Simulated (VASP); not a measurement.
Calculation: PBE GGA, VASP's PBE PAW potentials (set 64) (plane waves; VASP).

A VASP calculation is set up with these files.

### KPOINTS
```
Automatic mesh
0
Gamma
7 7 2
0 0 0
```

**POSCAR**
```
MoS2
1
    3.1838753219    -0.0000000000     0.0000000000
   -1.5919376610     2.7573166297     0.0000000000
   -0.0000000000    -0.0000000000    13.8386576463
Mo S
2 4
Direct
  0.6666670000   0.3333330000   0.7500000000
  0.3333330000   0.6666670000   0.2500000000
  0.6666670000   0.3333330000   0.3629968947
  0.3333330000   0.6666670000   0.8629968947
  0.3333330000   0.6666670000   0.6370031053
  0.6666670000   0.3333330000   0.1370031053
```

### INCAR
```
SYSTEM = MoS2
PREC = Accurate
ENCUT = 480
EDIFF = 1E-6
NELM = 100
ALGO = Normal
LREAL = .FALSE.
LASPH = .TRUE.
ISMEAR = 0
SIGMA = 0.05
GGA = PE
LMAXMIX = 4
LWAVE = .FALSE.
LCHARG = .FALSE.
IBRION = 2
ISIF = 3
NSW = 60
EDIFFG = -0.02
```

POTCAR, in this order: Mo_sv S (PBE.64 set). Program: vasp_std.

Without a dispersion term in the relaxation, distances and binding between the weakly bound layers, chains or molecules are unreliable, and so is what depends on them.

Problem. Estimate the energy per atom (σ→0).

Solution. 
* **energy per atom (σ→0)**: -7.285 eV/atom

### OSZICAR
```
...
       N       E                     dE             d eps       ncg     rms          rms(c)
DAV:   1    -0.437105252009E+02   -0.19478E-03   -0.55690E-03  1090   0.518E-01    0.145E-01
DAV:   2    -0.437104455960E+02    0.79605E-04   -0.10096E-03  1249   0.184E-01    0.555E-02
DAV:   3    -0.437104182947E+02    0.27301E-04   -0.27677E-04  1189   0.800E-02    0.372E-02
DAV:   4    -0.437104098641E+02    0.84306E-05   -0.27227E-05  1190   0.308E-02    0.151E-02
DAV:   5    -0.437104073186E+02    0.25454E-05   -0.11238E-05  1092   0.177E-02    0.600E-03
DAV:   6    -0.437104066052E+02    0.71346E-06   -0.70254E-07   769   0.609E-03
   3 F= -.43710407E+02 E0= -.43710407E+02  d E =-.757944E-04
```

The compound is MoS2 in the 2H layered structure. This run relaxes it. Symmetry was kept, so distortions that lower it aren't found. The start is the result of an earlier pass.
